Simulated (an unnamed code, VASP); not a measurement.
**SnPtSe3S (1T-PtSe2 under 1T-SnSSe, AA'): VASP beside the unnamed code**

One calculation is typed for both programs; each brings its own data sets. How far apart do they land? The cell is taken from a series of runs on this material, whose earlier steps may have relaxed, scaled, displaced or heated it; both programs get it as it stands.

Method: plane waves, with VASP 6.6.1 beside it; PBE with D3(BJ), in the unnamed code.

## (1) Starting point

The cell holds 6 atoms: 3 Se, 1 Pt, 1 Sn and 1 S. Its edges and angles: a = 3.740 Å, b = 3.740 Å, c = 26.449 Å, α = 90.0°, β = 90.0°, γ = 120.0°. Vacuum lies along c.

As a file:

```xyz
6
Lattice="3.7395 0.0000 0.0000 -1.8698 3.2385 0.0000 0.0000 0.0000 26.4493" Properties=species:S:1:pos:R:3
Se    1.8698    1.0795    9.0000
Se    0.0000    2.1590   11.6044
Se    1.8698    1.0795   14.3626
Pt    0.0000    0.0000   10.3143
Sn    0.0000    2.1590   15.9893
S     0.0000    0.0000   17.4493
```

## (2) VASP: single point, PBE with D3(BJ)

With cell and atoms fixed, the geometry can't cause a difference; cores, projectors, grids and the points listed under the comparison can.

Lines of VASP's logs that name or quote its potential files are left out.

Contents of INCAR:

```
SYSTEM = SnPtSe3S
PREC = Accurate
ENCUT = 400
EDIFF = 1E-06
NELM = 120
ISMEAR = -1
SIGMA = 0.02585
LREAL = .FALSE.
ALGO = Normal
GGA = PE
IVDW = 12
NBANDS = 30
LASPH = .TRUE.
LORBIT = 11
LWAVE = .FALSE.
LCHARG = .FALSE.
ISIF = 2
LDIPOL = .TRUE.
IDIPOL = 3
DIPOL = 0.5 0.5 0.495
LVHAR = .TRUE.
GGA_COMPAT = .FALSE.
EFERMI = MIDGAP
NELMDL = -8
KPAR = 2
```

Contents of POSCAR:

```
SnPtSe3S
1.0
    3.7395384499      0.0000000000      0.0000000000
   -1.8697692249      3.2385352960      0.0000000000
    0.0000000000      0.0000000000     26.4493225516
Se Pt Sn S
3 1 1 1
Direct
    0.6666666667      0.3333333333      0.3402733655
    0.3333333333      0.6666666667      0.4387399943
    0.6666666667      0.3333333333      0.5430227002
    0.0000000000      0.0000000000      0.3899639042
    0.3333333333      0.6666666667      0.6045273231
    0.0000000000      0.0000000000      0.6597266345
```

Contents of KPOINTS:

```
Automatic mesh
0
Gamma
12 12 1
0 0 0
```

The projector-augmented-wave data sets are Se, Pt, Sn_d and S (PBE family, release 64).

Run with:

```
$ mpirun -np 2 vasp_std
```

Numbers of over 12 decimals in the logs are rounded to 6 here.

What it wrote:

```text
[banner, memory and clock lines left out]
running    2 mpi-ranks, on    1 nodes
 distrk:  each k-point on    1 cores,    2 groups
 distr:  one band on    1 cores,    1 groups

 POSCAR found type information on POSCAR SePtSnS
 POSCAR found :  4 types and       6 ions
 LDA part: xc-table for (Slater+PW92), standard interpolation
 POSCAR, INCAR and KPOINTS ok, starting setup
 FFT: planning ... GRIDC
 FFT: planning ... GRID_SOFT
 FFT: planning ... GRID
 WAVECAR not read
 entering main loop
       N       E                     dE             d eps       ncg     rms          rms(c)
DAV:   1     0.360630606991E+03    0.36063E+03   -0.17299E+04  1268   0.114E+03
DAV:   2     0.138403142124E+02   -0.34679E+03   -0.33350E+03  1432   0.266E+02
DAV:   3    -0.262646116125E+02   -0.40105E+02   -0.39045E+02  1396   0.109E+02
DAV:   4    -0.278841173267E+02   -0.16195E+01   -0.15948E+01  1416   0.241E+01
DAV:   5    -0.279456886773E+02   -0.61571E-01   -0.61245E-01  1580   0.445E+00
DAV:   6    -0.279475586020E+02   -0.18699E-02   -0.18694E-02  1580   0.739E-01
DAV:   7    -0.279476159656E+02   -0.57364E-04   -0.57359E-04  1724   0.114E-01
DAV:   8    -0.279476167820E+02   -0.81636E-06   -0.81636E-06  1500   0.131E-02    0.140E+01
DAV:   9    -0.269565746879E+02    0.99104E+00   -0.56254E+00  1368   0.198E+01    0.891E+00
DAV:  10    -0.267701016702E+02    0.18647E+00   -0.21075E+00  1284   0.124E+01    0.420E+00
DAV:  11    -0.267133373545E+02    0.56764E-01   -0.28852E-01  1324   0.441E+00    0.991E-01
DAV:  12    -0.267050641128E+02    0.82732E-02   -0.82414E-02  1372   0.227E+00    0.447E-01
DAV:  13    -0.267019294329E+02    0.31347E-02   -0.20584E-02  1310   0.115E+00    0.276E-01
DAV:  14    -0.267019751510E+02   -0.45718E-04   -0.53276E-03  1374   0.421E-01    0.174E-01
[...]
DAV:  18    -0.267021844320E+02   -0.13611E-04   -0.16755E-05  1600   0.301E-02    0.169E-02
DAV:  19    -0.267021985536E+02   -0.14122E-04   -0.45769E-06  1360   0.101E-02    0.567E-03
DAV:  20    -0.267022036700E+02   -0.51163E-05   -0.47449E-07   912   0.481E-03    0.429E-03
DAV:  21    -0.267022164377E+02   -0.12768E-04   -0.13128E-06   980   0.568E-03    0.126E-03
DAV:  22    -0.267022216100E+02   -0.51724E-05   -0.35921E-07   930   0.327E-03    0.306E-03
DAV:  23    -0.267022245249E+02   -0.29149E-05   -0.10621E-07   870   0.182E-03    0.102E-03
DAV:  24    -0.267022320906E+02   -0.75657E-05   -0.10710E-06   868   0.247E-03    0.957E-04
DAV:  25    -0.267022325380E+02   -0.44734E-06   -0.46966E-08   900   0.109E-03
   1 F= -.28698230E+02 E0= -.28697935E+02  d E =-.588894E-03
```

From OUTCAR (step 2):

```text
ion  position               nearest neighbor table
   1  0.667  0.333  0.340-   4 2.53   4 2.53   4 2.53
   2  0.333  0.667  0.439-   4 2.52   4 2.52   4 2.52
   3  0.667  0.333  0.543-   5 2.70   5 2.70   5 2.70
   4  0.000  0.000  0.390-   2 2.52   2 2.52   2 2.52   1 2.53   1 2.53   1 2.53
   5  0.333  0.667  0.605-   6 2.61   6 2.61   6 2.61   3 2.70   3 2.70   3 2.70
   6  0.000  0.000  0.660-   5 2.61   5 2.61   5 2.61

  LATTYP: Found a hexagonal cell.
 ALAT       =     3.7395384499
 C/A-ratio  =     7.0728842358

 Subroutine GETGRP returns: Found  6 space group operations
 (whereof  6 operations were pure point group operations)

The static configuration has the point symmetry C_3v.

 Found     19 irreducible k-points:

   k-points           NKPTS =     19   k-points in BZ     NKDIM =     19   number of bands    NBANDS=     30

   dimension x,y,z NGX =    24 NGY =   24 NGZ =  180
   dimension x,y,z NGXF=    48 NGYF=   48 NGZF=  360

   ENCUT  =  400.0 eV  29.40 Ry    5.42 a.u.   6.10  6.10 43.13*2*pi/ulx,y,z

   NELECT =      48.0000    total number of electrons

 k-points in reciprocal lattice and weights: Automatic mesh
   0.00000000  0.00000000  0.00000000       0.007
   0.08333333  0.00000000  0.00000000       0.042
   0.16666667  0.00000000  0.00000000       0.042
   0.25000000  0.00000000  0.00000000       0.042
   0.33333333  0.00000000  0.00000000       0.042
   0.41666667  0.00000000  0.00000000       0.042
   0.50000000  0.00000000  0.00000000       0.021
   0.08333333  0.08333333  0.00000000       0.042
   0.16666667  0.08333333  0.00000000       0.083
[...]
0.33333333  0.25000000  0.00000000       0.083
   0.33333333  0.33333333  0.00000000       0.014

 dipolmoment           0.000000      0.000000      0.006479 electrons x Angstroem

 average (electrostatic) potential at core
       1 -59.2525       2 -59.3689       3 -59.0760       4 -75.3230       5-108.4549
       6 -92.4707

 E-fermi :  -0.8691

 k-point     1 :       0.0000    0.0000    0.0000
  band No.  band energies     occupation
    ...
     20      -1.7585      2.00000
     21      -1.7585      2.00000
     22      -1.5364      2.00000
     23      -1.2642      2.00000
     24      -1.2642      2.00000
     25       0.3904      0.00000
     26       1.6989      0.00000
     27       1.6989      0.00000
     28       1.7064      0.00000
     29       3.1363      0.00000
    ...

 k-point     2 :       0.0833    0.0000    0.0000
  band No.  band energies     occupation
    ...
     20      -2.2263      2.00000
     21      -1.7727      2.00000
     22      -1.4279      2.00000
     23      -1.2592      2.00000
     24      -1.1448      1.99995
     25       0.5967      0.00000
     26       1.2480      0.00000
     27       1.5877      0.00000
     28       2.1161      0.00000
     29       3.0477      0.00000
    ...

 k-point     3 :       0.1667    0.0000    0.0000
  band No.  band energies     occupation
    ...
     20      -2.8539      2.00000
     21      -1.8468      2.00000
     22      -1.4510      2.00000
     23      -1.3257      2.00000
     24      -0.9911      1.98232
     25       0.3180      0.00000
     26       0.8339      0.00000
     27       1.3873      0.00000
     28       2.5317      0.00000
     29       3.5256      0.00000
    ...

 Edisp (eV)   -1.99600

  Total      -0.07487    -0.07487    -0.02484    -0.00000     0.00000     0.00000
  in kB      -0.37450    -0.37450    -0.12427    -0.00000     0.00000     0.00000
  external pressure =       -0.29 kB  Pullay stress =        0.00 kB

  energy-cutoff  :      400.00
  volume of cell :      320.32
      direct lattice vectors                 reciprocal lattice vectors
     3.739538450  0.000000000  0.000000000     0.267412680  0.154390783  0.000000000
    -1.869769225  3.238535296  0.000000000     0.000000000  0.308781566  0.000000000
     0.000000000  0.000000000 26.449322552     0.000000000  0.000000000  0.037808152

 POSITION                                       TOTAL-FORCE (eV/Angst)
 -----------------------------------------------------------------------------------
      1.86977      1.07951      9.00000         0.000000      0.000000      0.003109
     -0.00000      2.15902     11.60438         0.000000     -0.000000      0.000994
      1.86977      1.07951     14.36258         0.000000      0.000000      0.001377
      0.00000      0.00000     10.31428         0.000000      0.000000     -0.009876
     -0.00000      2.15902     15.98934         0.000000      0.000000      0.000195
      0.00000      0.00000     17.44932        -0.000000     -0.000000      0.004201
 -----------------------------------------------------------------------------------
    total drift:                               -0.000000     -0.000001     -0.001148

  FREE ENERGIE OF THE ION-ELECTRON SYSTEM (eV)
  ---------------------------------------------------
  free  energy   TOTEN  =       -28.6982295715 eV

  energy  without entropy=      -28.6976406771  energy(sigma->0) =      -28.69793512

 vacuum level on the upper side and lower side of the slab         4.610         4.512

 total charge
# of ion       s       p       d       tot
------------------------------------------
    1        1.478   2.245   0.055   3.777
    2        1.481   2.241   0.062   3.784
    3        1.488   2.315   0.030   3.834
    4        0.675   0.692   7.995   9.362
    5        1.045   1.015  10.114  12.174
    6        1.365   2.320   0.000   3.684
--------------------------------------------------
tot          7.531  10.827  18.256  36.615

[... 3 further parts left out ...]
```

The gap is read on the k-mesh alone, so it is an upper bound where the band edges lie off the mesh.

## (3) the unnamed code: single point, PBE with D3(BJ)

The unnamed code runs on its default PAW (the set named soft_2) files.

The same cell, functional, mesh and smearing now go to the unnamed code, which takes its cutoff from its data sets.

Contents of input.yaml:

```yaml
crystal:
  lattice:
    - [3.7395384499, 0.0, 0.0]
    - [-1.8697692249, 3.238535296, 0.0]
    - [0.0, 0.0, 26.4493225516]
  atoms:
    - { symbol: Se, position: [0.6666666667, 0.3333333333, 0.3402733655] }
    - { symbol: Pt, position: [0.0, 0.0, 0.3899639042] }
    - { symbol: Se, position: [0.3333333333, 0.6666666667, 0.4387399943] }
    - { symbol: Se, position: [0.6666666667, 0.3333333333, 0.5430227002] }
    - { symbol: Sn, position: [0.3333333333, 0.6666666667, 0.6045273231] }
    - { symbol: S, position: [0.0, 0.0, 0.6597266345] }
kpoints:
  mp_grid: { grid: [12, 12, 1] }
  band_path:
    path: [[0, 0, 0], [0.5, 0, 0], [0.33333333, 0.33333333, 0], [0, 0, 0]]
    npoints: 16
hamiltonian:
  xc: pbe
  dispersion: d3bj
scf:
  occupations: { method: fermi_dirac, width: 0.02585 }
  convergence: { dr2_threshold: 1.0e-10 }
efield:
  axis: 3
  dipole_correction: true
  ramp_position: 0.97
  ramp_width: 0.06
  amplitude: 0
output:
  dos: { projected: true, e_range: [-6, 5] }
  write_potential: true
  write_density: true
  volumetric_format: npy
  elf: true
```

Run with:

```
$ dft run input.yaml --threads 2 --pin off --max-ram 3072MiB --backend cpu --events-out ev --progress --plain --runs-dir out
```

What it wrote:

```text
Engine: dft, x86_64-unknown-linux-gnu
Pseudopotentials: kind: paw
Pseudopotential: Se, paw, valence charge 16, recommended cutoff 420 eV (normal), Se.paw
Pseudopotential: Pt, paw, valence charge 18, recommended cutoff 420 eV (normal), Pt.paw
Pseudopotential: Sn, paw, valence charge 14, recommended cutoff 420 eV (normal), Sn.paw
Pseudopotential: S, paw, valence charge 6, recommended cutoff 420 eV (normal), S.paw
Functional definition: PBE
  parameter kappa = 0.804
  parameter beta = 0.066725
  exchange = pbe_x(kappa = kappa, mu = beta*pi^2/3)
  correlation = pbe_c(beta = beta)
Crystal: 6 atoms, lattice volume = 320.318 Å³
Basis set: ecut = 420 eV, 6281 PW (Γ)
Bands: 52, of which v1, the nominal top of the filled ones, is band 43 counted from 1 (42 counted from 0)
Symmetry: 6 space group operations
Space group: P3m1 (ITA 156), of the structure as read, at distance tolerance 6.8e-5 Å
k-points: 19 of 144 (time reversal used)
Non-local potential: Se, projectors of the file, l = 0: 2, l = 1: 2, l = 2: 3, l = 3: 1
Non-local potential: Pt, projectors of the file, l = 0: 3, l = 1: 2, l = 2: 2, l = 3: 1
Non-local potential: Sn, projectors of the file, l = 0: 2, l = 1: 2, l = 2: 2, l = 3: 2
Non-local potential: S, projectors of the file, l = 0: 2, l = 1: 2, l = 2: 2
PAW form: soft (Blöchl's): semilocal exchange-correlation on the pseudo side does not see the compensation charge
PAW one-centre angular grid: Se, 590 points (default); XC on 64 Gauss nodes
PAW one-centre angular grid: Pt, 590 points (default); XC on 64 Gauss nodes
PAW one-centre angular grid: Sn, 590 points (default); XC on 64 Gauss nodes
PAW one-centre angular grid: S, 110 points (default); XC on 64 Gauss nodes
Initial density: superposition of atomic densities (neutral atoms: chi_scale 0, normalization atom), corrected by the library's trained network
Initial wavefunctions: pseudopotential atomic-orbital guess
Functional: x = pbe(κ = 0.804, μ = 0.219515), c = pbe(β = 0.066725)
SCF iter   1: F=—  HF=-35860.675338 eV  |F-HF|=—  |Δ(HF+E_count)|=         —  Δρ=1.82e-3  dr2=9.24e-2  ethr=1.77e-3  p=-0.045 e·Å  D=-2.52e-2 V/Å  ΔV_dip=0.67 eV  dr2_dipole=3.57e-2  V_vac-E_F(+/−)=5.69/5.03 eV  ⟨swp⟩=10.0  Hψ=4327  notcnv=0  defer=3
efield: sawtooth ramp at fractional position 0.9700 (set: `efield.ramp_position`, or a place that a band, a saddle search or an elastic batch's reference lends), width 0.0600; the density the first Hamiltonian is built on has a dipole p = -0.045 e·Å; the dipole correction subtracts the counter field D = -2.52e-2 V/Å, which shifts the + side's vacuum level by +0.67 eV against the − side's; the planar-averaged density in the ramp window peaks in size at 9.9e-6 e/Å³
preconditioner: auto → Resta (q_TF=auto, 2.191 Å⁻¹)  ε∞=2.3  [insulator: Δε(μ)=0.515 eV  Ē_g=12.831 eV  σ=0.026 eV  W_gap=1.00  n_scr=72 (ndim 8)  ℏωp=14.4 eV  f_vac=0.569  D(μ)=0.00/eV (n_scr^D=0)  ε∞_Penn≈2.3  vacuum switching on, ρ_ref=1.2e-2 e/Å³]
SCF iter   2: F=—  HF=-35860.694393 eV  |F-HF|=—  |Δ(HF+E_count)|=   1.91e-2  Δρ=3.11e-3  dr2=5.02e-1  ethr=1.07e-4  p=0.037 e·Å  D=2.07e-2 V/Å  ΔV_dip=-0.55 eV  dr2_dipole=2.52e-1  V_vac-E_F(+/−)=5.18/5.73 eV  ⟨swp⟩=3.8  Hψ=1658  notcnv=0  defer=54
preconditioner: auto → LDOS  [insulator: Δε(μ)=0.061 eV  Ē_g=9.336 eV  σ=0.026 eV  W_gap=0.53  n_scr=72 (ndim 8)  ℏωp=12.8 eV  f_vac=0.569  D(μ)=2.61/eV (n_scr^D=10)  ε∞_Penn≈2.9  β→1.0]
SCF iter   3: F=—  HF=-35860.662413 eV  |F-HF|=—  |Δ(HF+E_count)|=   3.20e-2  Δρ=1.01e-3  dr2=2.17e-2  ethr=1.07e-4  p=-0.025 e·Å  D=-1.44e-2 V/Å  ΔV_dip=0.38 eV  dr2_dipole=9.42e-3  V_vac-E_F(+/−)=5.63/5.25 eV  ⟨swp⟩=3.4  Hψ=1483  notcnv=0  defer=48
SCF iter   4: F=—  HF=-35860.660366 eV  |F-HF|=—  |Δ(HF+E_count)|=   2.05e-3  Δρ=8.67e-4  dr2=1.76e-2  ethr=2.53e-5  p=-0.016 e·Å  D=-9.15e-3 V/Å  ΔV_dip=0.24 eV  dr2_dipole=5.01e-3  V_vac-E_F(+/−)=5.50/5.26 eV  ⟨swp⟩=2.1  Hψ=1357  notcnv=0  defer=52
SCF iter   5: F=—  HF=-35860.658607 eV  |F-HF|=—  |Δ(HF+E_count)|=   1.76e-3  Δρ=2.81e-4  dr2=2.10e-3  ethr=2.04e-5  p=-0.011 e·Å  D=-6.10e-3 V/Å  ΔV_dip=0.16 eV  dr2_dipole=2.59e-4  V_vac-E_F(+/−)=5.53/5.36 eV  ⟨swp⟩=2.0  Hψ=1187  notcnv=0  defer=52
SCF iter   6: F=—  HF=-35860.658338 eV  |F-HF|=—  |Δ(HF+E_count)|=   2.69e-4  Δρ=6.68e-5  dr2=8.81e-5  ethr=2.44e-6  p=-0.009 e·Å  D=-5.10e-3 V/Å  ΔV_dip=0.13 eV  dr2_dipole=3.18e-5  V_vac-E_F(+/−)=5.50/5.37 eV  ⟨swp⟩=2.0  Hψ=1234  notcnv=0  defer=52
SCF iter   7: F=—  HF=-35860.658309 eV  |F-HF|=—  |Δ(HF+E_count)|=   2.86e-5  Δρ=2.67e-5  dr2=4.82e-6  ethr=1.02e-7  p=-0.008 e·Å  D=-4.46e-3 V/Å  ΔV_dip=0.12 eV  dr2_dipole=1.30e-6  V_vac-E_F(+/−)=5.50/5.38 eV  ⟨swp⟩=2.4  Hψ=1264  notcnv=0  defer=52
SCF iter   8: F=—  HF=-35860.658362 eV  |F-HF|=—  |Δ(HF+E_count)|=   5.32e-5  Δρ=8.18e-6  dr2=5.06e-7  ethr=5.61e-9  p=-0.008 e·Å  D=-4.57e-3 V/Å  ΔV_dip=0.12 eV  dr2_dipole=3.05e-8  V_vac-E_F(+/−)=5.50/5.38 eV  ⟨swp⟩=2.3  Hψ=1330  notcnv=0  defer=52
SCF iter   9: F=—  HF=-35860.658363 eV  |F-HF|=—  |Δ(HF+E_count)|=   9.72e-8  Δρ=2.85e-6  dr2=4.80e-8  ethr=5.88e-10  p=-0.008 e·Å  D=-4.60e-3 V/Å  ΔV_dip=0.12 eV  dr2_dipole=7.05e-9  V_vac-E_F(+/−)=5.50/5.38 eV  ⟨swp⟩=2.2  Hψ=1217  notcnv=0  defer=52
SCF iter  10: F=—  HF=-35860.658363 eV  |F-HF|=—  |Δ(HF+E_count)|=   3.91e-9  Δρ=9.03e-7  dr2=3.81e-9  ethr=5.59e-11  p=-0.008 e·Å  D=-4.59e-3 V/Å  ΔV_dip=0.12 eV  dr2_dipole=1.15e-9  V_vac-E_F(+/−)=5.50/5.38 eV  ⟨swp⟩=2.1  Hψ=1278  notcnv=0  defer=52
SCF iter  11: F=—  HF=-35860.658363 eV  |F-HF|=—  |Δ(HF+E_count)|=   2.50e-9  Δρ=3.96e-7  dr2=7.66e-10  ethr=4.43e-12  p=-0.008 e·Å  D=-4.59e-3 V/Å  ΔV_dip=0.12 eV  dr2_dipole=7.49e-12  V_vac-E_F(+/−)=5.50/5.38 eV  ⟨swp⟩=2.2  Hψ=1262  notcnv=0  defer=52
SCF iter  12: F=-35860.658363 eV  HF=-35860.658363 eV  |F-HF|=2.18e-11  |Δ(HF+E_count)|=  5.53e-10  Δρ=1.27e-7  dr2=5.51e-11  ethr=1.00e-12  p=-0.008 e·Å  D=-4.59e-3 V/Å  ΔV_dip=0.12 eV  dr2_dipole=5.05e-12  V_vac-E_F(+/−)=5.50/5.38 eV  ⟨swp⟩=11.4  Hψ=3617  notcnv=0
SCF 1 converged in 12 iterations: F = -35860.658363 eV  dr2 = 5.51e-11
  greatest PAW one-centre occupation: 1.000 electrons in one spin orbital (limit 2), on the Pt atom at site 1 (counted from 0), in its partial waves of l = 0
NSCF: frozen V_eff on 49 k-points
efield: sawtooth ramp at fractional position 0.9700 (kept from the solve that this one continues, or follows in the run), width 0.0600; the density the first Hamiltonian is built on has a dipole p = -0.008 e·Å; the dipole correction subtracts the counter field D = -4.59e-3 V/Å, which shifts the + side's vacuum level by +0.12 eV against the − side's; the planar-averaged density in the ramp window peaks in size at 8.5e-6 e/Å³
WARN: The output density's exchange-correlation potential varies sharply where the density is thin. Do not read a vacuum level from v_tot or v_xc, or from such a field of the output density. On a cell that repeats whose density bears no net charge and no dipole along the vacuum's axis use v_es (v_loc + v_h of the components); under efield.dipole_correction with no amplitude use v_es + v_field, which holds any externa [...]
SCF converged after 12 iterations
Free energy (F): -35860.658363 eV
Harris-Foulkes:  -35860.658363 eV  (|F-HF|=2.18e-11)
Internal energy: -35860.657810 eV  (E = F + TS)
E sigma→0 (E₀):  -35860.658086 eV
Entropy (-TS):   -0.000552 eV (-0.092 meV/atom)
Fermi energy:    1.082017 eV
Dipole field:    D = -0.004591 V/Å  (p = -0.008127 e·Å, saw-weighted, corrected)
Work function:   Φ+ = 5.4972 eV   Φ− = 5.3757 eV
Levels:          The Fermi level and band energies are counted from a zero that moves with the ramp; work functions are not
--- Per-component energies (eV) ---
  E_band       = -2276.851350
  E_kinetic    = 1285.842347
  E_local      = -108380.004318  (includes V_loc(G=0)·N_el)
  E_nonlocal   = -1588.633443
  E_hartree    = 53593.835003
  E_xc         = -1052.152489
  E_vxc        = -778.799586  (∫ρ·V_xc dr)
  E_paw        = -19931.012653  (= ΣΔE_a)
  E_vpaw       = -2.633073  (= ΣTr[D̂ρ^β])
  E_aug_tail   = -0.001612  (compensation charges beyond the density's cutoff)
  E_efield     = 0.000019  (sawtooth field / dipole correction)
  E_vefield    = -0.292169  (∫n·V_field dr)
  E_ewald      = 40213.465575
  E_disp       = -1.996239  (pairwise vdW)
  E_smearing   = -0.000552  (= −TS)
  E_closure    = 0.000000  (closes the sum)
  Σ components = -35860.658363   (vs F -35860.658363, Δ=0.00e0)
--- Band table (eV; the first three rows and the last of 19) ---
  k-point 0: bands = [... 39 lower, 0.1903, 0.4132, 0.6839, 0.6839, 2.3370, 3.6534, 3.6534, 3.6594, ... 5 higher]
  k-point 1: bands = [... 39 lower, 0.1765, 0.5223, 0.6894, 0.8044, 2.5443, 3.2025, 3.5423, 4.0680, ... 5 higher]
  k-point 2: bands = [... 39 lower, 0.1031, 0.5001, 0.6242, 0.9577, 2.2725, 2.7864, 3.3417, 4.4816, ... 5 higher]
  k-point 18: bands = [... 39 lower, -0.8476, -0.7484, -0.3059, -0.1861, 2.0507, 2.6401, 2.7949, 5.4234, ... 5 higher]
```

Wall time 70 s (2 threads of Intel Xeon at 2.50GHz (Skylake/Cascade Lake), shared host); peak memory 0.91 GiB.

The column dr2 measures how far the density is from self-consistency, as an energy; F and HF (Harris–Foulkes) agree once it is small.

## (4) Side by side

Known differences besides the potentials themselves: the data sets hold 86 valence electrons in the unnamed code (on its default PAW (the set named soft_2) files) and 48 in VASP; the cutoff is 420 eV in the unnamed code and 400 eV in VASP. Total energies have different zeros and are not compared.

The two programs side by side:

```
              quantity  unnamed  VASP  difference
gap on the k mesh (eV)   0.182  0.178      +0.004
```

A gap on the mesh is an upper bound, since the band edges may lie between its points; neither run holds spin-orbit coupling, which can move the band edges of a compound of Pt. Where the cell holds vacuum, a pressure given here is an average over it and none of the material.

## (5) Results

- difference in gap on the k mesh (single point, PBE with D3(BJ)): 0.0041 eV

What this shows: The difference in gap on the k mesh is 0.0041 eV (single point, PBE with D3(BJ)), within the 0.08 eV picked in this series as the mark of a large difference. The data sets hold unlike numbers of valence electrons (86 in the unnamed code and 48 in VASP), so part of the differences may come from the potentials. How closely two codes agree says nothing of how well the functional describes the real material.

[Lines on the potential files, build, host, timing and source positions are cut from VASP's logs without a mark.]

[Logs are printed without paths, hosts, clocks, repeated set-up lines and the standing remarks that a program may print on its own settings, such as how far it seeks lower states.]

[Hosts, paths, dates, database ids (printed as entryN), source tags and the programs' standing remarks are cut or masked in the printed files.]

[VASP runs that did not converge can be left out without a line of their own.]
